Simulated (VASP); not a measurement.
```
Ba
1.0
   -2.48669     2.48669     2.48669
    2.48669    -2.48669     2.48669
    2.48669     2.48669    -2.48669
Ba
1
Direct
  0.00000   0.00000   0.00000
```

All values below come from AM05 GGA, VASP's PBE PAW potentials (set 64) (plane waves; VASP). Run with 520 eV cut-off, 12×12×12 Γ-centred mesh, tetrahedra with Blöchl corrections, potentials Ba_sv.

Unless said otherwise, spin-orbit coupling is left out, though it shifts the bands of the heavy elements here.

Tabulate the total density of states (states/eV per cell) against energy (eV; zero at the valence-band maximum or, without a gap, the Fermi level).

```json
[
 {"E (eV)": "-9.94", "DOS (states/eV)": "0.00"},
 {"E (eV)": "-9.63", "DOS (states/eV)": "0.00"},
 {"E (eV)": "-9.22", "DOS (states/eV)": "0.00"},
 {"E (eV)": "-8.91", "DOS (states/eV)": "0.00"},
 {"E (eV)": "-8.61", "DOS (states/eV)": "0.00"},
 {"E (eV)": "-8.20", "DOS (states/eV)": "0.00"},
 {"E (eV)": "-7.89", "DOS (states/eV)": "0.00"},
 {"E (eV)": "-7.58", "DOS (states/eV)": "0.00"},
 {"E (eV)": "-7.17", "DOS (states/eV)": "0.00"},
 {"E (eV)": "-6.86", "DOS (states/eV)": "0.00"},
 {"E (eV)": "-6.55", "DOS (states/eV)": "0.00"},
 {"E (eV)": "-6.14", "DOS (states/eV)": "0.00"},
 {"E (eV)": "-5.83", "DOS (states/eV)": "0.00"},
 {"E (eV)": "-5.53", "DOS (states/eV)": "0.00"},
 {"E (eV)": "-5.11", "DOS (states/eV)": "0.00"},
 {"E (eV)": "-4.81", "DOS (states/eV)": "0.00"},
 {"E (eV)": "-4.50", "DOS (states/eV)": "0.00"},
 {"E (eV)": "-4.09", "DOS (states/eV)": "0.00"},
 {"E (eV)": "-3.78", "DOS (states/eV)": "0.00"},
 {"E (eV)": "-3.47", "DOS (states/eV)": "0.00"},
 {"E (eV)": "-3.06", "DOS (states/eV)": "0.00"},
 {"E (eV)": "-2.75", "DOS (states/eV)": "0.00"},
 {"E (eV)": "-2.44", "DOS (states/eV)": "0.11"},
 {"E (eV)": "-2.03", "DOS (states/eV)": "0.22"},
 {"E (eV)": "-1.72", "DOS (states/eV)": "0.30"},
 {"E (eV)": "-1.42", "DOS (states/eV)": "0.41"},
 {"E (eV)": "-1.00", "DOS (states/eV)": "0.74"},
 {"E (eV)": "-0.70", "DOS (states/eV)": "1.32"},
 {"E (eV)": "-0.39", "DOS (states/eV)": "1.72"},
 {"E (eV)": "0.02", "DOS (states/eV)": "1.15"},
 {"E (eV)": "0.33", "DOS (states/eV)": "0.85"},
 {"E (eV)": "0.64", "DOS (states/eV)": "3.48"},
 {"E (eV)": "1.05", "DOS (states/eV)": "3.73"},
 {"E (eV)": "1.36", "DOS (states/eV)": "1.57"},
 {"E (eV)": "1.67", "DOS (states/eV)": "1.11"},
 {"E (eV)": "2.08", "DOS (states/eV)": "0.53"},
 {"E (eV)": "2.38", "DOS (states/eV)": "1.36"},
 {"E (eV)": "2.69", "DOS (states/eV)": "1.59"},
 {"E (eV)": "3.10", "DOS (states/eV)": "1.93"},
 {"E (eV)": "3.41", "DOS (states/eV)": "1.53"}
]
```
Within 2 eV below the Fermi level the largest weight inside VASP's projection spheres is Ba d, then Ba s.

The compound is Ba in the bcc structure. It was relaxed first.
